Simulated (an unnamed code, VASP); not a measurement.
# WO2: VASP beside the unnamed code, part 3 of 3

One calculation is typed for both programs; each brings its own data sets. How far apart do they land? The cell is taken from a series of runs on this material, whose earlier steps may have relaxed, scaled, displaced or heated it; both programs get it as it stands.

VASP 6.6.1 and the unnamed code.

So far: Starting point; the unnamed code: zone-centre phonons, LDA, pair 1; VASP: zone-centre phonons, LDA, pair 1; Side by side.

## Step 5: VASP: zone-centre phonons, LDA, pair 2

Level of this step: LDA, no spin polarisation; plane waves and PAW (W, O) (VASP).

Second derivatives magnify differences that forces hide, and they need a tight electronic threshold.

Contents of INCAR:

```
SYSTEM = WO2
PREC = Accurate
ENCUT = 600
EDIFF = 1E-08
NELM = 120
ISMEAR = 0
SIGMA = 0.01
LREAL = .FALSE.
ALGO = Normal
GGA = PW92
NBANDS = 15
LASPH = .TRUE.
LORBIT = 11
LWAVE = .FALSE.
LCHARG = .FALSE.
ISIF = 2
IBRION = 8
GGA_COMPAT = .FALSE.
EFERMI = MIDGAP
NELMDL = -8
KPAR = 2
```

Contents of POSCAR:

```
WO2
1.0
    2.7368714719      0.0000000000      0.0000000000
   -1.3684357359      2.3702002216      0.0000000000
    0.0000000000      0.0000000000     28.7000000000
W O
1 2
Direct
    0.3333333333      0.6666666667      0.3484320557
    0.6666666666      0.3333333334      0.3913945743
    0.6666666666      0.3333333334      0.3054695370
```

Contents of KPOINTS:

```
Automatic mesh
0
Gamma
12 12 1
0 0 0
```

PAW data sets: W and O (LDA family, release 64).

Command:

```bash
$ mpirun -np 2 vasp_std
```

Numbers of over 12 decimals in the logs are rounded to 6 here.

The program printed:

```text
[banner, memory and clock lines left out]
running    2 mpi-ranks, on    1 nodes
[...]
[... a notice as in an earlier step ...]

 LDA part: xc-table for (Slater(with rela. corr.)+PW92), standard interpolation
 POSCAR, INCAR and KPOINTS ok, starting setup
[...]
entering main loop
       N       E                     dE             d eps       ncg     rms          rms(c)
DAV:   1     0.185537107731E+03    0.18554E+03   -0.72273E+03   570   0.999E+02
DAV:   2    -0.132148693028E+02   -0.19875E+03   -0.17979E+03   995   0.221E+02
DAV:   3    -0.354417091470E+02   -0.22227E+02   -0.22043E+02   815   0.989E+01
DAV:   4    -0.357496005149E+02   -0.30789E+00   -0.30685E+00   710   0.141E+01
[...]
DAV:  26    -0.315264508033E+02   -0.16263E-07   -0.59436E-11   614   0.647E-05    0.181E-05
DAV:  27    -0.315264508311E+02   -0.27757E-07   -0.72605E-11   481   0.558E-05    0.564E-06
DAV:  28    -0.315264508377E+02   -0.66216E-08    0.40236E-11   565   0.275E-05
   1 F= -.31526451E+02 E0= -.31526451E+02  d E =0.000000E+00
[...]
RMM:   9    -0.343482527019E+00   -0.49210E-06    0.26522E-08  3986   0.726E-05    0.403E-05
RMM:  10    -0.343482614895E+00   -0.87876E-07    0.37256E-08  3966   0.300E-05    0.613E-06
RMM:  11    -0.343482616500E+00   -0.16044E-08    0.94876E-10  3991   0.840E-06    0.202E-06
 first order change of Fermi-energy   0.14607E-03
 force on displaced ion       2 direction 1 : -16.071   0.000   0.001
 Linear response progress:
  Degree of freedom:   4/  4
       N       E                     dE             d eps       ncg     rms          rms(c)
RMM:   1    -0.420940259468E+00   -0.42094E+00    0.26725E-01  1124   0.434E+00
RMM:   2    -0.406368622906E+00    0.14572E-01   -0.82965E-03   886   0.742E-01    0.708E-01
RMM:   3    -0.406489217808E+00   -0.12059E-03   -0.26045E-03   950   0.366E-01    0.382E-01
RMM:   4    -0.407340271951E+00   -0.85105E-03   -0.10311E-03   940   0.175E-01    0.194E-01
[...]
RMM:  17    -0.407086372166E+00    0.16055E-06   -0.69217E-09  1023   0.687E-05    0.280E-06
RMM:  18    -0.407086322521E+00    0.49645E-07   -0.22774E-08  1012   0.383E-05    0.136E-06
RMM:  19    -0.407086328473E+00   -0.59524E-08   -0.20547E-08   962   0.173E-05    0.740E-07
 first order change of Fermi-energy  -0.20149E+01
 force on displaced ion       2 direction 3 :  -0.000   0.000 -31.153
 Linear response finished
```

Parts of OUTCAR (step 5):

```text
  Total        3.6617956      3.6617956      0.4981654      0.0000000     -0.0000000      0.0000000
  in kB       31.5125351     31.5125351      4.2870918      0.0000000     -0.0000000      0.0000000
  external PRESSURE =      22.4373873 kB  Pullay stress =       0.0000000 kB

 POSITION                                       TOTAL-FORCE (eV/Angst)
 -----------------------------------------------------------------------------------
     -0.00000      1.58013     10.00000        -0.000000      0.000000      0.000000
      1.36844      0.79007     11.23302        -0.000000     -0.000000      0.238114
      1.36844      0.79007      8.76698         0.000000     -0.000000     -0.238114
 -----------------------------------------------------------------------------------
    total drift:                                0.000001     -0.000000     -0.000100

[... 1 part as in an earlier step ...]

[... 1 further part left out ...]
```

## Step 6: unnamed code: zone-centre phonons, LDA, pair 2

The same cell, functional (in two slightly different forms) and mesh now go to the unnamed code, which takes its cutoff from its data sets.

The cell is taken from a series of runs on this material, whose earlier steps may have relaxed, scaled, displaced or heated it; both programs get it as it stands.

Contents of input.yaml:

```yaml
crystal:
  lattice:
    - [2.7368714719, 0.0, 0.0]
    - [-1.3684357359, 2.3702002216, 0.0]
    - [0.0, 0.0, 28.7]
  atoms:
    - { symbol: W, position: [0.3333333333, 0.6666666667, 0.3484320557] }
    - { symbol: O, position: [0.6666666667, 0.3333333333, 0.3913945744] }
    - { symbol: O, position: [0.6666666667, 0.3333333333, 0.3054695371] }
  periodic: [true, true, false]
kpoints:
  mp_grid: { grid: [12, 12, 1] }
hamiltonian:
  xc: lda
  pseudopotentials: { kind: paw, paw: { folder: soft_1 }, xc_functional: pbe }
scf:
  occupations: { method: fixed }
output:
  eigenvalues: true
phonons:
  method: dfpt
```

Command:

```bash
$ dft run input.yaml --threads 4 --pin off --max-ram 16384MiB --backend cpu --events-out ev --progress --plain --runs-dir out
```

The program printed:

```text
[...]
Crystal: 3 atoms, lattice volume = 186.175 Å³
Basis set: ecut = 420 eV, 3653 PW (Γ), exchange–correlation on 40×40×384 points (8 copies of the dense FFT grid, shifted against one another)
Bands: 17, of which v1, the nominal top of the filled ones, is band 13 counted from 1 (12 counted from 0)
Symmetry: 12 space group operations
[...]
k-point 2: bands = [... 9 lower, -12.1725, -11.7603, -10.0377, -7.6748, -4.4317, -4.2150, -3.5687, -2.6139]
  k-point 42: bands = [... 9 lower, -11.9012, -11.5449, -10.2911, -8.8948, -3.9803, -2.0733, -1.9763, -1.3077]
[...]
ASR residual: 1.765e-4 → 0.000e0 eV/Å²; symmetrization residual: 1.459e-5 eV/Å²
[...]
ASR residual per site (eV/Å²): 8.18e-5 1.76e-4 1.75e-4
  Γ frequencies (cm⁻¹): 0.00 0.00 0.00 521.34 521.34 535.45 535.45 736.03 751.05
[...]
[key lines of the parts left out:]
SCF converged after 10 iterations
Free energy (F): -11242.097552 eV
Fermi energy:    -6.819597 eV
```

It took 22 s on 4 threads of Arm Neoverse V2, shared host; peak memory 0.71 GiB.

## Step 7: Differences

What differs besides the data sets and the points named for the pairs above, as far as they apply: the data sets hold 26 valence electrons in the unnamed code (on its PAW soft_1 files) and 18 in VASP. Total energies have different zeros and are not compared.

The two programs side by side:

```tsv
quantity	unnamed code	VASP	difference
optical mode 1 to 2 (cm⁻¹)	521.3	535.7	-2.67 %
optical mode 3 to 4 (cm⁻¹)	535.5	551.8	-2.97 %
optical mode 5 (cm⁻¹)	736.0	750.3	-1.90 %
optical mode 6 (cm⁻¹)	751.0	763.1	-1.58 %
```

Modes are paired by rising frequency, not by their patterns, so a pair may set unlike modes beside each other; they are those without the splitting of longitudinal modes. Where the cell holds vacuum, a pressure given here is an average over it and none of the material.

## Step 8: unnamed code: zone-centre phonons, LDA, pair 3

Second derivatives magnify differences that forces hide, and they need a tight electronic threshold.

The cell is taken from a series of runs on this material, whose earlier steps may have relaxed, scaled, displaced or heated it; both programs get it as it stands.

input.yaml, the sections that differ from step 6:

```yaml
crystal:
  lattice:
    - [2.7089442121, 0.0, 0.0]
    - [-1.354472106, 2.4185716547, 0.0]
    - [0.0, 0.0, 28.7]
  atoms:
    - { symbol: W, position: [0.334250557, 0.668501114, 0.3484320557] }
    - { symbol: O, position: [0.6662080548, 0.3324161097, 0.3912416971] }
    - { symbol: O, position: [0.6662080548, 0.3324161097, 0.3056224143] }
  periodic: [true, true, false]
# kpoints, hamiltonian, scf, output, phonons: as in step 6
```

The program printed:

```text
[...]
Crystal: 3 atoms, lattice volume = 188.036 Å³
Basis set: ecut = 420 eV, 3719 PW (Γ), exchange–correlation on 40×40×384 points (8 copies of the dense FFT grid, shifted against one another)
Bands: 17, of which v1, the nominal top of the filled ones, is band 13 counted from 1 (12 counted from 0)
Symmetry: 4 space group operations
[...]
k-point 2: bands = [... 9 lower, -12.0250, -11.6295, -10.0210, -7.6873, -4.3056, -4.1977, -3.6255, -2.6072]
  k-point 42: bands = [... 9 lower, -11.9410, -11.4723, -10.2279, -8.9184, -3.9353, -2.3206, -1.8408, -1.2763]
[...]
ASR residual: 1.896e-4 → 0.000e0 eV/Å²; symmetrization residual: 5.995e-6 eV/Å²
[...]
ASR residual per site (eV/Å²): 7.87e-5 1.87e-4 1.90e-4
  Γ frequencies (cm⁻¹): 0.00 0.00 0.00 509.80 520.49 521.95 537.26 734.86 744.39
[...]
[key lines of the parts left out:]
SCF converged after 10 iterations
Free energy (F): -11242.106878 eV
Fermi energy:    -6.758881 eV
```

It took 29 s on 4 threads of Arm Neoverse V2, shared host; peak memory 0.72 GiB.

## Step 9: VASP: zone-centre phonons, LDA, pair 3

The same cell, functional (in two slightly different forms) and mesh now go to VASP, with its own data sets.

INCAR is that of step 5.

Contents of POSCAR:

```
WO2
1.0
    2.7089442121      0.0000000000      0.0000000000
   -1.3544721060      2.4185716547      0.0000000000
    0.0000000000      0.0000000000     28.7000000000
W O
1 2
Direct
    0.3342505570      0.6685011140      0.3484320557
    0.6662080548      0.3324161097      0.3912416971
    0.6662080548      0.3324161097      0.3056224143
```

KPOINTS is that of step 5.

Command:

```bash
$ mpirun -np 2 vasp_std
```

The program printed:

```text
[... set-up lines as in an earlier step ...]
 entering main loop
       N       E                     dE             d eps       ncg     rms          rms(c)
DAV:   1     0.175774599852E+03    0.17577E+03   -0.71764E+03  1306   0.988E+02
DAV:   2    -0.143744571833E+02   -0.19015E+03   -0.17280E+03  2234   0.220E+02
DAV:   3    -0.354955331082E+02   -0.21121E+02   -0.20937E+02  1822   0.960E+01
DAV:   4    -0.358053394976E+02   -0.30981E+00   -0.30873E+00  1565   0.136E+01
[...]
DAV:  26    -0.315377407280E+02   -0.14506E-07   -0.11141E-10  1359   0.660E-05    0.170E-05
DAV:  27    -0.315377407463E+02   -0.18248E-07   -0.51377E-11  1037   0.475E-05    0.417E-06
DAV:  28    -0.315377407532E+02   -0.68703E-08    0.31676E-11  1268   0.271E-05
   1 F= -.31537741E+02 E0= -.31537741E+02  d E =0.000000E+00
 Linear response reoptimize wavefunctions to high precision
DAV:   1    -0.315377407574E+02   -0.42714E-08    0.41123E-11  1317   0.247E-05
DAV:   2    -0.315377407574E+02    0.90949E-11    0.52463E-11  1331   0.523E-06
 Linear response DOF=           6
 Linear response progress:
[...]
RMM:  12    -0.344200158029E+00    0.25792E-07   -0.42852E-10  2255   0.751E-06    0.139E-06
RMM:  13    -0.344200172122E+00   -0.14093E-07   -0.20588E-09  2204   0.709E-06    0.573E-07
RMM:  14    -0.344200172471E+00   -0.34893E-09   -0.42669E-09  2227   0.697E-06    0.357E-07
 first order change of Fermi-energy   0.12686E+00
 force on displaced ion       2 direction 2 :  -0.000 -15.403   1.054
 Linear response progress:
  Degree of freedom:   6/  6
       N       E                     dE             d eps       ncg     rms          rms(c)
RMM:   1    -0.420073113436E+00   -0.42007E+00    0.26663E-01  2570   0.433E+00
RMM:   2    -0.405699487658E+00    0.14374E-01   -0.75860E-03  2001   0.738E-01    0.696E-01
RMM:   3    -0.405902264925E+00   -0.20278E-03   -0.28501E-03  2150   0.366E-01    0.375E-01
RMM:   4    -0.406734235593E+00   -0.83197E-03   -0.10491E-03  2158   0.175E-01    0.194E-01
[...]
RMM:  17    -0.406483084338E+00    0.18291E-06    0.26630E-08  2325   0.818E-05    0.289E-06
RMM:  18    -0.406483037947E+00    0.46392E-07    0.22680E-08  2275   0.308E-05    0.147E-06
RMM:  19    -0.406483037984E+00   -0.37627E-10    0.61363E-09  2300   0.232E-05    0.790E-07
 first order change of Fermi-energy  -0.19812E+01
 force on displaced ion       2 direction 3 :   0.000   1.071 -30.716
 Linear response finished
```

Parts of OUTCAR (step 9):

```text
  Total        4.1393586      1.5377755      0.4661652      0.0000000      0.0000000      0.0000000
  in kB       35.2697776     13.1027546      3.9720028      0.0000000      0.0000000      0.0000000
  external PRESSURE =      17.4481783 kB  Pullay stress =       0.0000000 kB

 POSITION                                       TOTAL-FORCE (eV/Angst)
 -----------------------------------------------------------------------------------
      0.00000      1.61682     10.00000         0.000000      0.037645      0.000000
      1.35447      0.80397     11.22864        -0.000000     -0.018822      0.225780
      1.35447      0.80397      8.77136        -0.000000     -0.018822     -0.225780
 -----------------------------------------------------------------------------------
    total drift:                                0.000000      0.000019     -0.000128

[... 2 further parts left out ...]
```

## Step 10: Differences

What differs besides the data sets and the points named for the pairs above, as far as they apply: the data sets hold 26 valence electrons in the unnamed code (on its PAW soft_1 files) and 18 in VASP. Total energies have different zeros and are not compared.

Both answers:

```tsv
quantity	unnamed code	VASP	difference
optical mode 1 (cm⁻¹)	509.8	524.8	-2.85 %
optical mode 2 (cm⁻¹)	520.5	536.1	-2.91 %
optical mode 3 (cm⁻¹)	522.0	537.0	-2.80 %
optical mode 4 (cm⁻¹)	537.3	553.5	-2.93 %
optical mode 5 (cm⁻¹)	734.9	748.8	-1.86 %
optical mode 6 (cm⁻¹)	744.4	755.3	-1.44 %
```

Modes are paired by rising frequency, not by their patterns, so a pair may set unlike modes beside each other; they are those without the splitting of longitudinal modes. Where the cell holds vacuum, a pressure given here is an average over it and none of the material.

## Step 11: Summary of results

| Property | Result |
| --- | --- |
| r.m.s. difference of the optical zone-centre modes, each program's sorted by frequency (zone-centre phonons, LDA, pair 1) | 15 cm⁻¹ |
| difference in optical mode 3 to 4 (zone-centre phonons, LDA, pair 1) | -2.9 % |
| r.m.s. difference of the optical zone-centre modes, each program's sorted by frequency (zone-centre phonons, LDA, pair 2) | 15 cm⁻¹ |
| difference in optical mode 3 to 4 (zone-centre phonons, LDA, pair 2) | -3.0 % |
| r.m.s. difference of the optical zone-centre modes, each program's sorted by frequency (zone-centre phonons, LDA, pair 3) | 15 cm⁻¹ |
| difference in optical mode 4 (zone-centre phonons, LDA, pair 3) | -2.9 % |

What this shows: The r.m.s. difference of the optical zone-centre modes, each program's sorted by frequency is 15 cm⁻¹ (zone-centre phonons, LDA, pair 1). The data sets hold unlike numbers of valence electrons (26 in the unnamed code and 18 in VASP), so part of the differences may come from the potentials. Among the rows given in per cent, the largest difference of the zone-centre phonons, LDA, pair 1 pair is in optical mode 3 to 4, -2.9 %. Among the rows given in per cent, the largest difference of the zone-centre phonons, LDA, pair 2 pair is in optical mode 3 to 4, -3.0 %. Among the rows given in per cent, the largest difference of the zone-centre phonons, LDA, pair 3 pair is in optical mode 4, -2.9 %. How closely two codes agree says nothing of how well the functional describes the real material.

[Lines on the potential files, build, host, timing and source positions are cut from VASP's logs without a mark.]

[Logs are printed without paths, hosts, clocks, repeated set-up lines and the standing remarks that a program may print on its own settings, such as how far it seeks lower states.]

[Hosts, paths, dates, database ids (printed as entryN), source tags and the programs' standing remarks are cut or masked in the printed files.]

[VASP runs that did not converge can be left out without a line of their own.]
